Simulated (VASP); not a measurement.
A convergence study with VASP on PtSe$_{2}$ (atoms displaced from the space group 164 structure): a few settings are varied, all else stays as given below, so the limit is that of these other settings. The cell's lengths are 1 % over those of the tabulated start and one atom is moved, so it is off equilibrium.

```
CELL_PARAMETERS angstrom
      1.88365    -3.26258     0.00000
      1.88365     3.26258     0.00000
      0.00000     0.00000     5.13080
ATOMIC_POSITIONS crystal
  Pt 0.00000 0.00000 0.00000
  Se 0.33333 0.66667 0.25500
  Se 0.68275 0.34942 0.74500
```

Method: PBE GGA, VASP's PBE PAW potentials (set 64) (plane waves; VASP 6.6.1). The last row used: ADDGRID = .TRUE., 500 eV cut-off, 8×8×5 Γ-centred mesh, Gaussian smearing of 0.050 eV, potentials Pt Se.

```tsv
setting	E (eV/atom)	pressure (GPa)	largest force (eV/Å)	plane waves
ADDGRID = unset, ENCUT = 200, PREC = Low	-4.7193	-6.59	0.409	425
ADDGRID = unset, ENCUT = 200, PREC = Normal	-4.7189	-6.61	0.410	425
ADDGRID = .TRUE., ENCUT = 200, PREC = Normal	-4.7188	-6.61	0.410	425
ADDGRID = .TRUE., ENCUT = 200, PREC = Accurate	-4.7152	-6.73	0.409	425
ADDGRID = unset, ENCUT = 300, PREC = Low	-4.7491	0.95	0.428	757
ADDGRID = unset, ENCUT = 300, PREC = Normal	-4.7487	0.94	0.428	757
ADDGRID = .TRUE., ENCUT = 300, PREC = Normal	-4.7487	0.94	0.429	757
ADDGRID = .TRUE., ENCUT = 300, PREC = Accurate	-4.7488	0.94	0.429	757
ADDGRID = unset, ENCUT = 400, PREC = Low	-4.7469	1.09	0.428	1154
ADDGRID = unset, ENCUT = 400, PREC = Normal	-4.7465	1.08	0.429	1154
ADDGRID = .TRUE., ENCUT = 400, PREC = Normal	-4.7465	1.08	0.429	1154
ADDGRID = .TRUE., ENCUT = 400, PREC = Accurate	-4.7465	1.07	0.429	1154
ADDGRID = unset, ENCUT = 500, PREC = Low	-4.7469	1.11	0.430	1618
ADDGRID = unset, ENCUT = 500, PREC = Normal	-4.7467	1.10	0.429	1618
ADDGRID = .TRUE., ENCUT = 500, PREC = Normal	-4.7467	1.10	0.429	1618
ADDGRID = .TRUE., ENCUT = 500, PREC = Accurate	-4.7467	1.10	0.429	1618
```

Left out are rungs that failed or repeat a setting and relaxations that didn't move; long series are thinned to 24 rows.

The compound is PtSe2 in the 1T layered structure. The cell was not relaxed at this level, it is distorted from the ideal structure.
